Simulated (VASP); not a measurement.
# BaIn2As2 (P2/m) in VASP: settings compared, part 2 of 2

VASP 6.6.1. The steps go on from the part before.

### 4 Relaxation of cell and atoms, LDA

This run uses another cell than the first one, of 28.47 Å³/atom, 0.915 times its volume.

INCAR reads:

```
PREC     = Accurate       # precision mode
ENCUT    = 600            # plane-wave cutoff, eV
EDIFF    = 1E-7           # SCF threshold, eV
ISMEAR   = 0              # smearing method
SIGMA    = 0.03           # smearing width, eV
LREAL    = F              # projectors in reciprocal space
LASPH    = T              # aspherical terms in the spheres
NELM     = 80             # most SCF steps
ALGO     = Normal         # electronic algorithm
ISIF     = 3              # what is computed and relaxed
LWAVE    = F              # write WAVECAR
LCHARG   = F              # write CHGCAR
GGA      = CA             # functional
IBRION   = 2              # ionic algorithm
NSW      = 90             # ionic steps
EDIFFG   = -0.005         # ionic threshold
```

KPOINTS reads:

```
regular mesh
0
Gamma
  4 6 2
```

POSCAR reads:

```
BaIn2As2                                
1.0
   10.1319098629      0.0000000000      0.0279087375
    0.0000000000      4.2769457546      0.0000000000
   -1.2396676620      0.0000000000     13.1373317258
  Ba              In              As            
     4     8     8
Direct
     0.1853705115453205    0.5000000000000000    0.7859256660514435
     0.8146294884546794    0.5000000000000000    0.2140743339485565
     0.5000000000000000    0.0000000000000000    0.0000000000000000
     0.0000000000000000    0.0000000000000000    0.5000000000000000
     0.2010011053651012    0.5000000000000000    0.3329382862227744
     0.7989988946348988    0.5000000000000000    0.6670617137772257
     0.4126190306647982    0.5000000000000000    0.2217906603596757
     0.5873809693352017    0.5000000000000000    0.7782093396403245
     0.1156530029719683    0.0000000000000000    0.0683166197865850
     0.8843469970280315    0.0000000000000000    0.9316833802134151
     0.3932238729984812    0.0000000000000000    0.5582221830327164
     0.6067761270015190    0.0000000000000000    0.4417778169672836
     0.2330601619486262    0.5000000000000000    0.5352647118264661
     0.7669398380513738    0.5000000000000000    0.4647352881735338
     0.2702391088841148    0.5000000000000000    0.0364511947453043
     0.7297608911158850    0.5000000000000000    0.9635488052546957
     0.0553136086882618    0.0000000000000000    0.2638608834917966
     0.9446863913117380    0.0000000000000000    0.7361391165082036
     0.5731533816738217    0.0000000000000000    0.2388852250530712
     0.4268466183261783    0.0000000000000000    0.7611147749469287
```

Potentials or basis: VASP PAW LDA potentials, release 64 (Ba_sv, In_d, As).

The run is started by

```
cat potpaw_LDA.64/Ba_sv/POTCAR potpaw_LDA.64/In_d/POTCAR potpaw_LDA.64/As/POTCAR > POTCAR
mpirun -np 8 vasp_std > vasp.out
```

OUTCAR:

```text
PREC = Accurate
   ENCUT = 600
   EDIFF = 1E-7
   ISMEAR = 0
   LREAL = F
   LASPH = T
   NELM = 80
   ISIF = 3
   GGA = CA
   IBRION = 2
   NSW = 90
   EDIFFG = -0.005

 ion  position               nearest neighbor table
   1  0.185  0.500  0.786-  18 3.26  18 3.26  20 3.29  20 3.29  15 3.34  13 3.39   6 4.08   8 4.08
                            10 4.32  10 4.32  11 4.38  11 4.38   4 4.59   4 4.59   3 4.59   3 4.59
   2  0.815  0.500  0.214-  17 3.26  17 3.26  19 3.29  19 3.29  16 3.34  14 3.39   5 4.08   7 4.08
                             9 4.32   9 4.32  12 4.38  12 4.38   4 4.59   4 4.59   3 4.59   3 4.59
   3  0.500  0.000  0.000-  19 3.17  20 3.17  15 3.23  16 3.23  15 3.23  16 3.23   7 3.79   8 3.79
                             7 3.79   8 3.79   9 4.08  10 4.08   1 4.59   2 4.59   1 4.59   2 4.59
   4  0.000  0.000  0.500-  13 3.19  14 3.19  13 3.19  14 3.19  17 3.22  18 3.22   5 3.79   6 3.79
                             5 3.79   6 3.79  11 3.99  12 3.99   1 4.59   2 4.59   1 4.59   2 4.59
   5  0.201  0.500  0.333-  13 2.66   7 2.71  17 2.71  17 2.71   4 3.79   4 3.79  11 4.02  11 4.02
                             2 4.08
   6  0.799  0.500  0.667-  14 2.66   8 2.71  18 2.71  18 2.71   4 3.79   4 3.79  12 4.02  12 4.02
                             1 4.08
   7  0.413  0.500  0.222-  19 2.68  19 2.68   5 2.71  15 2.72   3 3.79   3 3.79  12 3.98  12 3.98
                             2 4.08
   8  0.587  0.500  0.778-  20 2.68  20 2.68   6 2.71  16 2.72   3 3.79   3 3.79  11 3.98  11 3.98
                             1 4.08
   9  0.116  0.000  0.068-  17 2.71  15 2.71  15 2.71  10 2.82   3 4.08   2 4.32   2 4.32
  10  0.884  0.000  0.932-  18 2.71  16 2.71  16 2.71   9 2.82   3 4.08   1 4.32   1 4.32
[... 397 lines left out ...]
--------------------------------------- Ionic step        4  -------------------------------------------

 number of electron     184.0000016 magnetization

 Free energy of the ion-electron system (eV)
  ---------------------------------------------------
  ext. energy  EPLUGINS =         0.00000000
  ---------------------------------------------------
  free energy    TOTEN  =       -90.42077550 eV

  energy without entropy =      -90.42007588  energy(sigma->0) =      -90.42042569

 E-fermi :   4.8305     XC(G=0):  -9.6467

 val. band max:        4.8277703375   @ k =   0.5000   0.0000   0.5000
 cond. band min:       4.8331362764   @ k =   0.5000   0.0000   0.5000
 fundamental gap:      0.0053659389
 Fermi energy:         4.8304533070

 k-point     1 :       0.0000    0.0000    0.0000
  band No.  band energies     occupation
      1     -23.3380      2.00000
      2     -23.3375      2.00000
      3     -23.0043      2.00000
      4     -22.9490      2.00000
      5     -10.1412      2.00000
      6     -10.1400      2.00000
[... 2557 lines left out ...]
    103       6.8941      0.00000
    104       6.9275      0.00000
 [bands above 104 left out]

------------------------ aborting loop because EDIFF is reached ----------------------------------------

  FORCE on cell =-STRESS in cart. coord.  units (eV):
  Direction    XX          YY          ZZ          XY          YZ          ZX
  --------------------------------------------------------------------------------------
  -------------------------------------------------------------------------------------
  Total        0.0228690      0.0212849      0.0194523      0.0000000      0.0000000     -0.0069971
  in kB        0.0643572      0.0598992      0.0547421      0.0000000      0.0000000     -0.0196909
  external PRESSURE =       0.0596662 kB  Pullay stress =       0.0000000 kB
[... 35 lines left out ...]
  FREE ENERGIE OF THE ION-ELECTRON SYSTEM (eV)
  ---------------------------------------------------
  free  energy   TOTEN  =       -90.4207755010 eV

  energy  without entropy=      -90.4200758821  energy(sigma->0) =      -90.42042569

 reached required accuracy - stopping structural energy minimisation
```

OSZICAR:

```text
N       E                     dE             d eps       ncg     rms          rms(c)
DAV:   1     0.220221250617E+04    0.22022E+04   -0.83266E+04  5376   0.195E+03
DAV:   2     0.348300678480E+03   -0.18539E+04   -0.17952E+04  5456   0.514E+02
DAV:   3    -0.533513385961E+02   -0.40165E+03   -0.38350E+03  6200   0.235E+02
[... 30 lines left out ...]
DAV:   1    -0.904207824950E+02   -0.18261E-04   -0.17554E-03  7472   0.151E-01    0.228E-02
DAV:   2    -0.904207772787E+02    0.52162E-05   -0.68303E-05  7128   0.471E-02    0.830E-03
DAV:   3    -0.904207756799E+02    0.15988E-05   -0.67722E-06  7744   0.158E-02    0.404E-03
DAV:   4    -0.904207755416E+02    0.13832E-06   -0.91044E-07  6688   0.606E-03    0.205E-03
DAV:   5    -0.904207755010E+02    0.40625E-07   -0.12167E-07  3256   0.284E-03
   4 F= -.90420776E+02 E0= -.90420426E+02  d E =-.113609E-04
```

Wall time 18 min (8 MPI ranks of Intel Xeon 6975P-C (Granite Rapids), shared host); peak memory 0.49 GiB.

Results:

```yaml
Free_energy: -90.4208 eV
Relaxed_volume: 28.47 Å³/atom
Relaxed_cell: a = 10.130 Å, b = 4.277 Å, c = 13.195 Å, α = 90.00°, β = 95.24°, γ = 90.00°
Space_group_after_relaxing_to_0.05_Å: P2/m (No. 10)
Energy_gained_by_relaxing: 0.0 meV/atom
Ionic_steps: 4
Pressure_after_relaxing: 0.0 GPa
Largest_force_after_relaxing: 0.005 eV/Å
Band_gap_on_the_k_mesh: 0.01 eV, direct
```

Forces on the atoms (eV/Å):
```
Ba  -0.004  0.000  0.003
Ba   0.004  0.000 -0.003
Ba   0.000  0.000  0.000
Ba   0.000  0.000  0.000
In   0.001  0.000  0.004
In  -0.001  0.000 -0.004
In   0.004  0.000 -0.001
In  -0.004  0.000  0.001
In  -0.001  0.000  0.000
In   0.001  0.000  0.000
In   0.004  0.000 -0.001
In  -0.004  0.000  0.001
As  -0.001  0.000  0.000
As   0.001  0.000  0.000
As   0.001  0.000  0.000
As  -0.001  0.000  0.000
As   0.003  0.000  0.001
As  -0.003  0.000 -0.001
As   0.001  0.000 -0.003
As  -0.001  0.000  0.003
```

Final structure:
```cif
data_structure
_symmetry_space_group_name_H-M 'P 1'
_symmetry_Int_Tables_number 1
_cell_length_a 10.1301
_cell_length_b 4.2770
_cell_length_c 13.1954
_cell_angle_alpha 90.000
_cell_angle_beta 95.237
_cell_angle_gamma 90.000
_cell_volume 569.33
loop_
_atom_site_label
_atom_site_type_symbol
_atom_site_fract_x
_atom_site_fract_y
_atom_site_fract_z
_atom_site_occupancy
Ba1 Ba 0.18531 0.50000 0.78597 1
Ba2 Ba 0.81469 0.50000 0.21403 1
Ba3 Ba 0.50000 0.00000 0.00000 1
Ba4 Ba 0.00000 0.00000 0.50000 1
In1 In 0.20106 0.50000 0.33294 1
In2 In 0.79894 0.50000 0.66706 1
In3 In 0.41261 0.50000 0.22177 1
In4 In 0.58739 0.50000 0.77823 1
In5 In 0.11567 0.00000 0.06830 1
In6 In 0.88433 0.00000 0.93170 1
In7 In 0.39323 0.00000 0.55825 1
In8 In 0.60677 0.00000 0.44175 1
As1 As 0.23315 0.50000 0.53531 1
As2 As 0.76685 0.50000 0.46469 1
As3 As 0.27020 0.50000 0.03647 1
As4 As 0.72980 0.50000 0.96353 1
As5 As 0.05538 0.00000 0.26383 1
As6 As 0.94462 0.00000 0.73617 1
As7 As 0.57320 0.00000 0.23891 1
As8 As 0.42680 0.00000 0.76109 1
```

Caveat: spin-orbit coupling is left out, which moves the levels of the heavy elements.
